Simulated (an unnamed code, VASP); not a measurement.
# InF: VASP beside the unnamed code, part 2 of 2

Wanted: the spread between two codes on one cell, functional and k mesh. The cell is generated by rule, not measured, and may not be a known phase. Of the first pair: The cell is taken from a series of runs on this material, whose earlier steps may have relaxed, scaled, displaced or heated it; both programs get it as it stands.

VASP 6.6.1 and the unnamed code.

So far: Set-up; VASP: relaxation of cell and atoms, PBEsol, pair 1; the unnamed code: relaxation of cell and atoms, PBEsol, pair 1.

## Step 4: Differences

Known differences besides the potentials themselves: fixed occupations in the unnamed code, narrow Gaussian smearing in VASP; the cutoff is 420 eV in the unnamed code and 600 eV in VASP; the unnamed code makes its cores anew for this functional, VASP keeps those of its PBE data sets; the unnamed code adds a Pulay correction to the stress that steers its cell, VASP none. Total energies have different zeros and are not compared.

Compared:

```tsv
quantity	unnamed code	VASP	difference
volume (Å³)	95.66	95.27	+0.41 %
edge a after relaxation, in the typed setting (Å)	4.459	4.452	+0.15 %
edge c after relaxation, in the typed setting (Å)	5.557	5.551	+0.11 %
```

## Step 5: VASP: relaxation of cell and atoms, PBEsol, pair 2

The relaxed volume is the usual yardstick between codes: in a stiff, nearly cubic crystal its relative difference is about their pressure difference at one cell divided by the bulk modulus. Its start cell is another than that of the pair before, and may be another structure of the material.

Input file INCAR:

```
SYSTEM = InF
PREC = Accurate
ENCUT = 600
EDIFF = 1E-07
NELM = 120
ISMEAR = 0
SIGMA = 0.02
LREAL = .FALSE.
ALGO = Normal
GGA = PS
NBANDS = 26
LORBIT = 11
LWAVE = .FALSE.
LCHARG = .FALSE.
ISIF = 3
IBRION = 2
NSW = 80
EDIFFG = -0.005
LASPH = .TRUE.
GGA_COMPAT = .FALSE.
NELMIN = 4
EFERMI = MIDGAP
KPAR = 2
```

Input file POSCAR:

```
InF
1.0
    4.4543154908      0.0000031585      0.0000000000
   -2.2271609601      3.8575483343      0.0000000000
    0.0000000000      0.0000000000      5.5483162799
In F
2 2
Direct
    0.3333334710      0.6666666666      0.2500000000
    0.6666668044      0.3333333332      0.7500000000
    0.6666668044      0.3333333332      0.2500000000
    0.3333334710      0.6666666666      0.7500000000
```

Input file KPOINTS:

```
Automatic mesh
0
Gamma
9 9 4
0 0 0
```

The projector-augmented-wave data sets are In_d and F (PBE family, release 64).

On the command line:

```console
mpirun -np 2 vasp_std
```

Numbers of over 12 decimals in the logs are rounded to 6 here.

Log:

```text
[banner, memory and clock lines left out]
running    2 mpi-ranks, on    1 nodes
[...]
[... a notice as in an earlier step ...]

 LDA part: xc-table for (Slater+PW92), standard interpolation
 POSCAR, INCAR and KPOINTS ok, starting setup
[...]
entering main loop
       N       E                     dE             d eps       ncg     rms          rms(c)
DAV:   1     0.456204244888E+03    0.45620E+03   -0.21553E+04  1872   0.207E+03
DAV:   2     0.495678182717E+02   -0.40664E+03   -0.39167E+03  2020   0.489E+02
DAV:   3    -0.146010034799E+02   -0.64169E+02   -0.62745E+02  2282   0.196E+02
DAV:   4    -0.175690379963E+02   -0.29680E+01   -0.29582E+01  2204   0.449E+01
[...]
DAV:  15    -0.155572568307E+02    0.24155E-05   -0.53243E-06  2726   0.158E-02    0.424E-03
DAV:  16    -0.155572568568E+02   -0.26010E-07   -0.14999E-06  1896   0.688E-03    0.126E-03
DAV:  17    -0.155572568767E+02   -0.19985E-07   -0.59491E-08   954   0.210E-03
   1 F= -.15557257E+02 E0= -.15557257E+02  d E =-.155573E+02
[...]
N       E                     dE             d eps       ncg     rms          rms(c)
DAV:   1    -0.155573269809E+02   -0.70124E-04   -0.16800E-03  2146   0.496E-01    0.557E-02
DAV:   2    -0.155572676302E+02    0.59351E-04   -0.20860E-04  1992   0.156E-01    0.168E-02
DAV:   3    -0.155572615287E+02    0.61016E-05   -0.17386E-05  2396   0.517E-02    0.757E-03
DAV:   4    -0.155572604824E+02    0.10463E-05   -0.35731E-06  2352   0.236E-02    0.359E-03
DAV:   5    -0.155572607009E+02   -0.21852E-06   -0.69735E-07  2068   0.836E-03    0.144E-03
DAV:   6    -0.155572608195E+02   -0.11854E-06   -0.11123E-07   938   0.347E-03    0.449E-04
DAV:   7    -0.155572608378E+02   -0.18325E-07   -0.36920E-08   936   0.231E-03
   2 F= -.15557261E+02 E0= -.15557261E+02  d E =-.396104E-05
 trial-energy change:   -0.000004  1 .order   -0.000004   -0.000005   -0.000003
 step:   2.3435(harm=  2.3435)  dis= 0.00000  next Energy=   -15.557263 (dE=-0.619E-05)
 reached required accuracy - stopping structural energy minimisation
```

OUTCAR, selected parts (step 5):

```text
  Total        0.0013308      0.0013308     -0.0130297     -0.0000000      0.0000000      0.0000000
  in kB        0.0223735      0.0223735     -0.2190486     -0.0000000      0.0000000      0.0000000
  external PRESSURE =      -0.0581005 kB  Pullay stress =       0.0000000 kB

 POSITION                                       TOTAL-FORCE (eV/Angst)
 -----------------------------------------------------------------------------------
     -0.00000      2.57157      1.38674        -0.000000     -0.000000      0.000000
      2.22705      1.28579      4.16023         0.000000      0.000000      0.000000
      2.22705      1.28579      1.38674        -0.000000      0.000000      0.000000
     -0.00000      2.57157      4.16023         0.000000     -0.000000     -0.000000
 -----------------------------------------------------------------------------------
    total drift:                               -0.001656     -0.000053     -0.000000

  FREE ENERGIE OF THE ION-ELECTRON SYSTEM (eV)
  ---------------------------------------------------
  free  energy   TOTEN  =       -15.5572608378 eV

  energy  without entropy=      -15.5572608378  energy(sigma->0) =      -15.55726084

[... 1 part as in an earlier step ...]

[... 3 further parts left out ...]
[key lines of the parts left out:]
E-fermi :   3.4391
```

## Step 6: unnamed code: relaxation of cell and atoms, PBEsol, pair 2

Its own start cell and the same functional, mesh and smearing now go to the unnamed code, which takes its cutoff from its data sets.

The two relaxations start from unlike cells of this crystal, so only their ends are compared.

Input file input.yaml:

```yaml
crystal:
  lattice:
    - [4.19087, 0.0, 0.0]
    - [-2.09544, 3.6294, 0.0]
    - [0.0, 0.0, 6.049]
  atoms:
    - { symbol: In, position: [0.333333, 0.666667, 0.25] }
    - { symbol: In, position: [0.666667, 0.333333, 0.75] }
    - { symbol: F, position: [0.666667, 0.333333, 0.25] }
    - { symbol: F, position: [0.333333, 0.666667, 0.75] }
kpoints:
  mp_grid: { grid: [9, 9, 4] }
hamiltonian:
  xc: pbesol
scf:
  occupations: { method: gaussian, width: 0.02 }
output:
  forces: true
  stress: true
  eigenvalues: true
  write_density: true
  write_potential: true
  elf: true
  volumetric_format: npy
relax:
  adjacent_minimum: "off"
  f_tol: 0.005
  max_steps: 80
  cell: { stress_tol: 0.05 }
```

On the command line:

```console
dft run input.yaml --threads 4 --pin off --max-ram 7168MiB --backend cpu --events-out ev --progress --plain --runs-dir out
```

Log:

```text
[...]
--- Relaxed structure (8 steps of the walk, 8 accepted, 3 SCFs on fresh bases) ---
[...]
cell:  # Å, volume = 95.6181 Å³
    - [4.456392, 3.0696479607360383e-6, 0]
    - [-2.228199, 3.859347, 0]
    - [0, 0, 5.559588]
  atoms:
    - { symbol: In, position: [0.333333, 0.666667, 0.25] }
    - { symbol: In, position: [0.666667, 0.333333, 0.750000] }
    - { symbol: F, position: [0.666667, 0.333333, 0.25] }
    - { symbol: F, position: [0.333333, 0.666667, 0.750000] }
[key lines of the parts left out:]
SCF converged after 6 iterations
Free energy (F): -12651.748384 eV
Fermi energy:    5.442467 eV
P = ⅓ Tr σ = 0.0164 GPa (0.164 kbar)
```

It took 29 s on 4 threads of Intel Xeon 6975P-C (Granite Rapids), shared host.

## Step 7: Comparison

Compared:

```tsv
quantity	unnamed code	VASP	difference
volume (Å³)	95.62	95.30	+0.33 %
edge a after relaxation, in the typed setting (Å)	4.456	4.454	+0.05 %
edge c after relaxation, in the typed setting (Å)	5.560	5.547	+0.23 %
```

## Step 8: VASP: relaxation of cell and atoms, PBEsol, pair 3

The relaxed volume is the usual yardstick between codes: in a stiff, nearly cubic crystal its relative difference is about their pressure difference at one cell divided by the bulk modulus. This pair takes another cell of the material, with 8 atoms against 4 for the pair before.

Edit INCAR of step 5 so:

```diff
@@ -6,3 +6,3 @@
 ISMEAR = 0
-SIGMA = 0.02
+SIGMA = 0.01
 LREAL = .FALSE.
@@ -10,3 +10,3 @@
 GGA = PS
-NBANDS = 26
+NBANDS = 49
 LORBIT = 11
```

Input file POSCAR:

```
InF
1.0
   -2.9710819782     -0.0000020079      0.0000000000
    0.0000000000      0.0000000000     -5.7358743775
    0.0000057284     -8.7308616991      0.0000000000
In F
4 4
Direct
    0.4999998505      0.7890476652      0.1549914255
    0.9999998505      0.7109522448      0.6549914255
    0.9999998505      0.2109522448      0.3450087040
    0.4999998505      0.2890476652      0.8450087040
    0.9999998506      0.5915913070      0.4026754351
    0.4999998506      0.9084086031      0.9026754351
    0.4999998504      0.4084086031      0.0973246944
    0.9999998504      0.0915913070      0.5973246944
```

Input file KPOINTS:

```
Automatic mesh
0
Gamma
6 4 4
0 0 0
```

On the command line:

```console
mpirun -np 2 vasp_std
```

Log:

```text
[banner, memory and clock lines left out]
running    2 mpi-ranks, on    1 nodes
[...]
[... a notice as in an earlier step ...]

 LDA part: xc-table for (Slater+PW92), standard interpolation
 POSCAR, INCAR and KPOINTS ok, starting setup
[...]
entering main loop
       N       E                     dE             d eps       ncg     rms          rms(c)
DAV:   1     0.114854931269E+04    0.11485E+04   -0.41195E+04  3568   0.242E+03
DAV:   2     0.195599588398E+03   -0.95295E+03   -0.90956E+03  3624   0.640E+02
DAV:   3    -0.190558072461E+02   -0.21466E+03   -0.20552E+03  4216   0.275E+02
DAV:   4    -0.350839933658E+02   -0.16028E+02   -0.15865E+02  4270   0.798E+01
[...]
DAV:  15    -0.324123370009E+02    0.15617E-06   -0.49337E-07  3334   0.396E-03    0.414E-03
DAV:  16    -0.324123368945E+02    0.10641E-06   -0.70235E-08  2272   0.228E-03    0.218E-03
DAV:  17    -0.324123368282E+02    0.66309E-07   -0.23419E-07  2475   0.253E-03
   1 F= -.32412337E+02 E0= -.32412337E+02  d E =-.324123E+02
[... from here on, the cycles between the ionic steps are left out ...]
   2 F= -.32412455E+02 E0= -.32412455E+02  d E =-.117966E-03
   3 F= -.32412507E+02 E0= -.32412507E+02  d E =-.170298E-03
   4 F= -.32412509E+02 E0= -.32412509E+02  d E =-.172307E-03
   5 F= -.32412543E+02 E0= -.32412543E+02  d E =-.341579E-04
   6 F= -.32412543E+02 E0= -.32412543E+02  d E =-.341234E-04
   7 F= -.32412581E+02 E0= -.32412581E+02  d E =-.374181E-04
   8 F= -.32412669E+02 E0= -.32412669E+02  d E =-.126122E-03
   9 F= -.32412753E+02 E0= -.32412753E+02  d E =-.210004E-03
  10 F= -.32412800E+02 E0= -.32412800E+02  d E =-.464332E-04
  11 F= -.32412876E+02 E0= -.32412876E+02  d E =-.122806E-03
  12 F= -.32412880E+02 E0= -.32412880E+02  d E =-.127212E-03
  13 F= -.32412920E+02 E0= -.32412920E+02  d E =-.391068E-04
 trial-energy change:   -0.000039  1 .order   -0.000039   -0.000058   -0.000019
 step:   1.2173(harm=  1.2173)  dis= 0.00123  next Energy=   -32.412924 (dE=-0.435E-04)
 reached required accuracy - stopping structural energy minimisation
```

From OUTCAR (step 8):

```text
  Total       -0.0000545     -0.0127890     -0.0314316      0.0000000      0.0000000      0.0000000
  in kB       -0.0005868     -0.1376137     -0.3382126      0.0000001      0.0000000      0.0000000
  external PRESSURE =      -0.1588044 kB  Pullay stress =       0.0000000 kB

 POSITION                                       TOTAL-FORCE (eV/Angst)
 -----------------------------------------------------------------------------------
     -1.48219     -1.35416     -4.51165        -0.000000      0.000027     -0.001452
     -2.96437     -5.74936     -4.05946        -0.000000      0.000027      0.001452
     -2.96437     -3.04104     -1.20242         0.000000     -0.000027      0.001452
     -1.48218     -7.43623     -1.65461         0.000000     -0.000027     -0.001452
     -2.96437     -3.55303     -3.38180         0.000000     -0.000651      0.000918
     -1.48218     -7.94822     -5.18931         0.000000     -0.000651     -0.000918
     -1.48219     -0.84217     -2.33227        -0.000000      0.000651     -0.000918
     -2.96437     -5.23737     -0.52476        -0.000000      0.000651      0.000918
 -----------------------------------------------------------------------------------
    total drift:                               -0.002028     -0.000615      0.000632

  FREE ENERGIE OF THE ION-ELECTRON SYSTEM (eV)
  ---------------------------------------------------
  free  energy   TOTEN  =       -32.4129195809 eV

  energy  without entropy=      -32.4129195809  energy(sigma->0) =      -32.41291958

[... 1 part as in an earlier step ...]

[... 3 further parts left out ...]
[key lines of the parts left out:]
E-fermi :   4.9916
```

## Step 9: unnamed code: relaxation of cell and atoms, PBEsol, pair 3

Its own start cell and the same functional and mesh now go to the unnamed code, which takes its cutoff from its data sets.

The two relaxations start from unlike cells of this crystal, so only their ends are compared.

Input file input.yaml:

```yaml
crystal:
  lattice:
    - [-4.4585767631, -3.0711e-06, 0.0]
    - [0.0, 0.0, -5.5566930877]
    - [5.3194e-06, -7.7224814832, 0.0]
  atoms:
    - { symbol: In, position: [0.5, 0.749037493, 0.1666666667] }
    - { symbol: In, position: [0.0, 0.750962507, 0.6666666667] }
    - { symbol: In, position: [0.0, 0.250962507, 0.3333333333] }
    - { symbol: In, position: [0.5, 0.249037493, 0.8333333333] }
    - { symbol: F, position: [0.0, 0.6690165818, 0.3333333333] }
    - { symbol: F, position: [0.5, 0.8309834182, 0.8333333333] }
    - { symbol: F, position: [0.5, 0.3309834182, 0.1666666667] }
    - { symbol: F, position: [0.0, 0.1690165818, 0.6666666667] }
kpoints:
  mp_grid: { grid: [6, 4, 4] }
hamiltonian:
  xc: pbesol
scf:
  occupations: { method: fixed }
output:
  forces: true
  stress: true
  eigenvalues: true
relax:
  adjacent_minimum: "off"
  f_tol: 0.002
  max_steps: 120
  cell: { stress_tol: 0.03 }
```

On the command line:

```console
dft run input.yaml --threads 4 --pin off --max-ram 7168MiB --backend cpu --events-out ev --progress --plain --runs-dir out
```

Log:

```text
[...]
Crystal: 8 atoms, lattice volume = 191.324 Å³
Basis set: ecut = 420 eV, 3745 PW (Γ), exchange–correlation on 60×80×108 points (8 copies of the dense FFT grid, shifted against one another)
Bands: 48, of which v1, the nominal top of the filled ones, is band 40 counted from 1 (39 counted from 0)
Symmetry: 8 space group operations
[...]
k-points: 36 of 96
[...]
atoms:
    - { symbol: In, position: [0.500000, 0.783269, 0.280314] }
    - { symbol: In, position: [0, 0.716731, 0.780314] }
    - { symbol: In, position: [0, 0.216731, 0.219686] }
    - { symbol: In, position: [0.500000, 0.283269, 0.719686] }
    - { symbol: F, position: [0, 0.599717, 0.375903] }
    - { symbol: F, position: [0.500000, 0.900283, 0.875903] }
    - { symbol: F, position: [0.5, 0.400283, 0.124097] }
    - { symbol: F, position: [0, 0.099717, 0.624097] }
[key lines of the parts left out:]
SCF converged after 5 iterations
Free energy (F): -25304.840173 eV
Fermi energy:    7.218806 eV
P = ⅓ Tr σ = 0.0001 GPa (0.001 kbar)
```

Wall time 78 s (4 threads of Intel Xeon 6975P-C (Granite Rapids), shared host).

## Step 10: Differences

The two programs side by side:

```tsv
quantity	unnamed code	VASP	difference
volume (Å³)	153.22	148.90	+2.90 %
edge a after relaxation, in the typed setting (Å)	4.810	2.964	+62.26 %
edge b after relaxation, in the typed setting (Å)	5.405	5.714	-5.41 %
edge c after relaxation, in the typed setting (Å)	5.893	8.790	-32.96 %
```

## Step 11: Summary of results

```
difference in volume (relaxation of cell and atoms, PBEsol, pair 1)                                        : 0.41 %
difference in volume (relaxation of cell and atoms, PBEsol, pair 2)                                        : 0.33 %
difference in edge a after relaxation, in the typed setting (relaxation of cell and atoms, PBEsol, pair 3) : 62 %
```

In words: The difference in edge a after relaxation, in the typed setting is 62 % (relaxation of cell and atoms, PBEsol, pair 3), beyond the 1.2 % picked in this series as the mark of a large difference, as far as the stopping tolerances let one tell. The two walks of the relaxation of cell and atoms, PBEsol, pair 3 pair probably ended in different structures or states, so their differences don't measure the programs' agreement. What causes the difference of the relaxation of cell and atoms, PBEsol, pair 3 pair stays open here. 1 further pair of this series is not shown here. Such differences can come from data sets, numerical settings and the points named under the comparisons, not from the functional's error against experiment.

[Lines on the potential files, build, host, timing and source positions are cut from VASP's logs without a mark.]

[Logs are printed without paths, hosts, clocks, repeated set-up lines and the standing remarks that a program may print on its own settings, such as how far it seeks lower states.]

[Hosts, paths, dates, database ids (printed as entryN), source tags and the programs' standing remarks are cut or masked in the printed files.]

[VASP runs that did not converge can be left out without a line of their own.]
